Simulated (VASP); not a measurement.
Level of theory: PBE GGA, VASP's PBE PAW potentials (set 64) (plane waves; VASP 6.6.1).

VASP ran on this input.

INCAR:
```
LHYPERFINE  =  .TRUE.
NELM  =  100   # most electronic steps
ISPIN  =  2
ISYM  =  0
LMAXMIX  =  4
ISMEAR  =  0   # Gaussian
SYSTEM  =  GaZn35O35
EDIFF  =  1E-6
NELECT  =  634.0
ALGO  =  Fast   # Davidson, then RMM-DIIS
NUPDOWN  =  2
LWAVE  =  .FALSE.
LREAL  =  Auto   # projection in real space or not
NELMIN  =  4
ENCUT  =  400
MAGMOM  =  71*0.0282
LORBIT  =  11
GGA  =  PE   # PBE
PREC  =  Normal
LASPH  =  .TRUE.   # aspherical one-centre terms
SIGMA  =  0.05   # width (eV)
LCHARG  =  .FALSE.
```

KPOINTS:
```
Automatic mesh
0
Gamma
1 1 1
0 0 0
```

**POSCAR**
```
GaZn35O35
1
    4.9323206973    -8.5430314063     0.0000000000
    4.9323206973     8.5430314063     0.0000000000
    0.0000000000     0.0000000000    10.5847754337
Zn O Ga
35 35 1
Direct
  0.2222510626   0.1112382089   0.2497282446
  0.1119722818   0.2232716495   0.0010990023
  0.2217729674   0.1130307540   0.7468167103
  0.1159253643   0.2408292795   0.4882334894
  0.2037985268   0.4353756414   0.2711592003
  0.1120168730   0.5551708838   0.0009113496
  0.2259846696   0.4460649050   0.7490030588
  0.1157602312   0.5407373851   0.4876814965
  0.2220431792   0.7773953892   0.2496929369
  0.1129728059   0.8896281097   0.9986841664
  0.2217021159   0.7748171870   0.7465247422
  0.1136462905   0.8900106943   0.4990735326
  0.5563821426   0.1113258937   0.2499568209
  0.4433363412   0.2212060098   0.0010429770
  0.5560829040   0.1112358448   0.7512232677
  0.4435670958   0.2221315222   0.5017518715
  0.5519589653   0.4447345835   0.2505425002
  0.4400940952   0.5531540744   0.0074711843
  0.5606789526   0.4438946051   0.7554713850
  0.5519685461   0.7735541508   0.2505316658
  0.4432253137   0.8884939831   0.0009696748
  0.5604154732   0.7830688852   0.7556269805
  0.4432545466   0.8872974638   0.5015866971
  0.8870046761   0.1097456346   0.2500216453
  0.7790751651   0.2228511786   0.9986228343
  0.8940534793   0.1148697705   0.7480001079
  0.7761284074   0.2210962589   0.5007397194
  0.8869028456   0.4436837881   0.2499412612
  0.7790728531   0.5554465117   0.0012049253
  0.8942569324   0.4454650390   0.7476941620
  0.7815242899   0.5585071098   0.5025497124
  0.8896707658   0.7780076204   0.2495133105
  0.7788614225   0.8899768854   0.0013657386
  0.8910484060   0.7787719502   0.7518186452
  0.7813271939   0.8892687593   0.5025646123
  0.2213954532   0.1158681953   0.4401656292
  0.1096426144   0.2205481869   0.1898429725
  0.2221542805   0.1120049591   0.9369455802
  0.1145832308   0.2272594367   0.6797802507
  0.1092066373   0.5556607396   0.1895750858
  0.2224823592   0.4443441114   0.9371748087
  0.1147014129   0.5533932287   0.6792846475
  0.2210100993   0.7714540868   0.4401441946
  0.1119191835   0.8892539130   0.1891631145
  0.2220621102   0.7765515050   0.9366496001
  0.1127786362   0.8895400633   0.6883161541
  0.5529153929   0.1093942732   0.4402229126
  0.4449259288   0.2228329974   0.1912724358
  0.5553147403   0.1109072253   0.9406616280
  0.4462552505   0.2238233151   0.6905538686
  0.5547921666   0.4502774273   0.4437885678
  0.4294912705   0.5478100672   0.1990997529
  0.5547064444   0.4453552340   0.9444957762
  0.4545557373   0.5604715901   0.6917716813
  0.5543479309   0.7702137706   0.4437922352
  0.4447447654   0.8883817607   0.1913243128
  0.5545688362   0.7755143382   0.9446342195
  0.4462514630   0.8889005439   0.6903769612
  0.8864230702   0.1089704561   0.4402475227
  0.7773886217   0.2218879027   0.1884828462
  0.8903618616   0.1114230282   0.9378537100
  0.7783397143   0.2222563960   0.6898636968
  0.8860468909   0.4434988473   0.4400744625
  0.7739816802   0.5546108073   0.1913852104
  0.8902800285   0.4453425322   0.9375799861
  0.7812418314   0.5563786120   0.6912162619
  0.8912963147   0.7788282746   0.4393597165
  0.7741642122   0.8859672377   0.1915878146
  0.8894035669   0.7779647923   0.9412086793
  0.7809282965   0.8910093180   0.6912413171
  0.4352577850   0.5505192166   0.5055357571
```

POTCAR, in this order: Zn O Ga (PBE.64 set). Program: vasp_gam. Read from the step before: WAVECAR.

Output of the run:

**OSZICAR**
```
       N       E                     dE             d eps       ncg     rms          rms(c)
DAV:   1    -0.311125411358E+03   -0.31113E+03   -0.19680E-05  1856   0.527E-02    0.788E-03
RMM:   2    -0.311125410870E+03    0.48845E-06   -0.95659E-06  1742   0.852E-03    0.314E-03
RMM:   3    -0.311125410855E+03    0.14697E-07   -0.12687E-06  1118   0.268E-03    0.179E-03
RMM:   4    -0.311125410799E+03    0.56403E-07   -0.34241E-07  1046   0.142E-03
   1 F= -.31112541E+03 E0= -.31112541E+03  d E =-.301039E-11  mag=     2.0000
```

File OUTCAR:
```
------------------------ aborting loop because EDIFF is reached ----------------------------------------
  FORCE on cell =-STRESS in cart. coord.  units (eV):
  Direction    XX          YY          ZZ          XY          YZ          ZX
  --------------------------------------------------------------------------------------
  Total      -14.1502067    -15.2859440    -17.0708815     -1.4533926     -1.3132627      2.2218445
  in kB      -25.4154857    -27.4554074    -30.6613714     -2.6104693     -2.3587789      3.9907018
  external PRESSURE =     -27.8440881 kB  Pullay stress =       0.0000000 kB
  volume of cell :      892.02
      direct lattice vectors                 reciprocal lattice vectors
     4.932320697 -8.543031406  0.000000000     0.101372159 -0.058527234  0.000000000
     4.932320697  8.543031406  0.000000000     0.101372159  0.058527234  0.000000000
     0.000000000  0.000000000 10.584775434     0.000000000  0.000000000  0.094475316
 POSITION                                       TOTAL-FORCE (eV/Angst)
 -----------------------------------------------------------------------------------
      1.64488     -0.94839      2.64332        -0.012056      0.006009     -0.009083
      1.65353      0.95083      0.01163        -0.003750     -0.005115     -0.002766
      1.65136     -0.92899      7.90489         0.008276      0.002949      0.012719
      1.75963      1.06706      5.16784         0.006736      0.007204      0.010190
      3.15261      1.97837      2.87016        -0.002282     -0.000207     -0.012021
      3.29078      3.78588      0.00965        -0.007518      0.004501     -0.005299
      3.31476      1.88015      7.92803         0.005425     -0.003309      0.012694
      3.23806      3.63059      5.16200        -0.003941     -0.002437      0.007699
      4.92955      4.74439      2.64294        -0.011008      0.007654     -0.001829
      4.94515      6.63499     10.57085        -0.003036      0.010884     -0.007954
      4.91515      4.72528      7.90180        -0.003555     -0.005979      0.005282
      4.95036      6.63251      5.28258        -0.001792     -0.006767     -0.001159
      3.29335     -3.80213      2.64574        -0.015322      0.011480     -0.001091
      3.27774     -1.89767      0.01104         0.009300      0.007991     -0.002954
      3.29143     -3.80034      7.95153         0.007016     -0.004213      0.007632
      3.28344     -1.89173      5.31093         0.010035     -0.002332     -0.003073
      4.91601     -0.91602      2.65194         0.009684     -0.000567     -0.000576
      4.89902      0.96587      0.07908         0.001861     -0.009157      0.002090
      4.95488     -0.99769      7.99649         0.004447      0.001824      0.014894
      6.53790      1.89301      2.65182        -0.003011     -0.008814     -0.000574
      6.56847      3.80394      0.01026         0.003075     -0.006914      0.002712
      6.62650      1.90214      7.99814         0.000152     -0.005751      0.006538
      6.56271      3.79347      5.30918         0.001903     -0.001286     -0.005150
      4.91629     -6.64015      2.64642         0.003115      0.008228      0.003281
      4.94182     -4.75184     10.57020        -0.003687     -0.001867     -0.005567
      4.97633     -6.65659      7.91741         0.009621     -0.003516      0.009491
      4.91863     -4.74166      5.30022         0.003306      0.002896     -0.007990
      6.56288     -3.78643      2.64557        -0.017131      0.003861      0.003873
      6.58228     -1.91045      0.01275        -0.001563      0.013348      0.003838
      6.60794     -3.83404      7.91417         0.008113     -0.005429      0.011794
      6.60946     -1.90524      5.31938         0.005736     -0.004388      0.001139
      8.22552     -0.95394      2.64104        -0.023187      0.010894     -0.004104
      8.23125      0.94926      0.01446        -0.004275     -0.011098      0.005990
      8.23609     -0.95918      7.95783         0.008616     -0.010653      0.012438
      8.23991      0.92215      5.31953         0.002493     -0.004685     -0.003382
      1.66349     -0.90152      4.65905         0.002579      0.000494     -0.003019
      1.62861      0.94747      2.00945         0.008538      0.005504     -0.006658
      1.64818     -0.94101      9.91736        -0.008106      0.003025     -0.006936
      1.68608      0.96260      7.19532         0.003160     -0.001492     -0.002595
      3.27934      3.81407      2.00661         0.004278     -0.016994     -0.013668
      3.28900      1.89537      9.91978        -0.002949      0.013603     -0.000822
      3.29526      3.74776      7.19008         0.007496     -0.000450      0.010003
      4.89515      4.70246      4.65883         0.009646     -0.002953     -0.003669
      4.93811      6.64080      2.00225        -0.003406      0.004882      0.000968
      4.92548      4.73702      9.91423        -0.006884     -0.007272     -0.002387
      4.94376      6.63590      7.28567         0.013558     -0.008208     -0.001635
      3.26672     -3.78901      4.65966        -0.008531      0.008239      0.002702
      3.29360     -1.89735      2.02458        -0.014080      0.005262      0.009720
      3.28602     -3.79659      9.95669        -0.005941     -0.011011     -0.014189
      3.30504     -1.90024      7.30936        -0.002436     -0.010720     -0.005780
      4.95733     -0.89287      4.69740        -0.001868      0.011237      0.007446
      4.82036      1.01080      2.10743        -0.004860      0.011981      0.004640
      4.93262     -0.93419      9.99728         0.003772      0.002057     -0.013279
      5.00644      0.90484      7.32225         0.004345      0.002717      0.001948
      6.53316      1.84415      4.69744         0.000448     -0.004409      0.007107
      6.57541      3.79000      2.02512        -0.011313      0.001212     -0.000074
      6.56040      1.88754      9.99874         0.004526      0.006568     -0.014066
      6.58540      3.78157      7.30749         0.001868      0.001671      0.004074
      4.90960     -6.64180      4.65992         0.002188     -0.005001     -0.010020
      4.92875     -4.74566      1.99505        -0.013750      0.006485     -0.002552
      4.94112     -6.65450      9.92697        -0.002182      0.004446     -0.004326
      4.93526     -4.75064      7.30205         0.001104      0.000868      0.000778
      6.55775     -3.78070      4.65809         0.004456     -0.004650     -0.001106
      6.55304     -1.87409      2.02577        -0.002215     -0.008761      0.005568
      6.58772     -3.80112      9.92407         0.007776     -0.010887     -0.002866
      6.59757     -1.92101      7.31637         0.004256     -0.000603      0.008071
      8.23759     -0.96082      4.65052         0.007377     -0.000552     -0.002129
      8.18830      0.95514      2.02791         0.001159      0.008913      0.001168
      8.22400     -0.95202      9.96248         0.006250     -0.000556     -0.017571
      8.24653      0.94043      7.31663         0.002638     -0.000235      0.007577
      4.86217      0.98468      5.35098        -0.004693      0.000354     -0.002144
 -----------------------------------------------------------------------------------
    total drift:                                0.012125      0.000382      0.024672
  FREE ENERGIE OF THE ION-ELECTRON SYSTEM (eV)
  ---------------------------------------------------
  free  energy   TOTEN  =      -311.1254107987 eV

  energy  without entropy=     -311.1254107987  energy(sigma->0) =     -311.12541080

 total charge

# of ion       s       p       d       tot
------------------------------------------
    1        0.452   0.457   9.891  10.801
    2        0.452   0.454   9.889  10.796
    3        0.448   0.445   9.887  10.781
    4        0.475   0.396   9.832  10.702
    5        0.496   0.396   9.822  10.713
    6        0.452   0.453   9.889  10.795
    7        0.451   0.450   9.887  10.787
    8        0.476   0.396   9.831  10.702
    9        0.453   0.457   9.891  10.801
   10        0.451   0.449   9.889  10.789
   11        0.448   0.444   9.887  10.780
   12        0.450   0.440   9.883  10.774
   13        0.452   0.455   9.891  10.798
...
```
(Selected blocks of OUTCAR.)

File OUTCAR:
```
 val. band max:        3.0672940797   @ k =   0.0000   0.0000   0.0000

 cond. band min:       2.1684227149   @ k =   0.0000   0.0000   0.0000


 Fermi energy:         3.3034572771

 spin component 1

 k-point     1 :       0.0000    0.0000    0.0000
  band No.  band energies     occupation
      1     -16.9929      1.00000
      2     -16.7265      1.00000
      3     -16.6288      1.00000
      4     -16.5831      1.00000
      5     -16.5498      1.00000
      6     -16.4735      1.00000
      7     -16.4685      1.00000
      8     -16.4550      1.00000
      9     -16.4460      1.00000
     10     -16.3937      1.00000
     11     -16.3579      1.00000
     12     -16.3076      1.00000
     13     -16.2829      1.00000
     14     -16.2803      1.00000
     15     -16.2710      1.00000
     16     -16.2681      1.00000
     17     -16.2652      1.00000
     18     -16.2602      1.00000
     19     -16.2587      1.00000
     20     -16.2501      1.00000
     21     -16.2438      1.00000
     22     -16.2191      1.00000
     23     -16.2037      1.00000
     24     -16.1482      1.00000
     25     -16.1251      1.00000
     26     -16.1112      1.00000
     27     -16.1070      1.00000
     28     -16.1009      1.00000
     29     -16.0956      1.00000
     30     -16.0875      1.00000
     31     -16.0823      1.00000
     32     -16.0750      1.00000
     33     -16.0694      1.00000
     34     -16.0666      1.00000
     35     -16.0634      1.00000
     36      -5.6063      1.00000
     37      -5.1209      1.00000
     38      -5.0560      1.00000
     39      -5.0552      1.00000
     40      -5.0458      1.00000
     41      -5.0287      1.00000
     42      -5.0226      1.00000
     43      -5.0164      1.00000
     44      -5.0089      1.00000
     45      -5.0022      1.00000
     46      -4.9610      1.00000
     47      -4.9598      1.00000
     48      -4.9438      1.00000
     49      -4.9330      1.00000
...
```

At this cut-off the stress carries a Pulay error, which pulls relaxed volumes low. The cell is charged, with a uniform compensating background.  The supercell is sampled at Γ alone, which is coarse: total energies, pressure and levels can be off, energies of defects by several tenths of an eV.

The cell is a supercell with a defect, built from ZnO (wurtzite): Ga_Zn-vac_O, charge -1. NUPDOWN = 2 holds it in a triplet. The highest filled spin-up level (3.07 eV) lies above the lowest empty spin-down level (2.17 eV), so this is probably an excited spin state, not the ground state, and the two printed band edges don't give a gap.
